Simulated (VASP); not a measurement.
Computed with LDA (Ceperley-Alder, Perdew-Zunger), VASP's LDA PAW potentials (set 64) (plane waves; VASP). For the first row: Run with 520 eV cut-off, 12×12×7 Γ-centred mesh, first-order Methfessel-Paxton smearing of 0.10 eV, potentials Tl_d.

```csv
system,energy (eV/atom)
Tl (hcp),-2.9346
Tl atom,-0.1227
```

Atoms are spin-polarised in a large box without symmetry, with the spin fixed by Hund's rule, and may not be in the lowest state of each functional; no zero-point energy is added.  Spin-orbit coupling is left out, which shifts such energies by up to tenths of an eV for the heavy elements here.

The cohesive energy of Tl is the energy of the free atom less that of the solid per atom: -0.1227 − (-2.9346) = 2.812 eV/atom. Measured: 1.880 eV/atom at 0 K (as given by Kittel, Introduction to Solid State Physics (2005); 0 K, 1 atm; zero-point vibration energy not added).

The solid is Tl in the hcp structure.
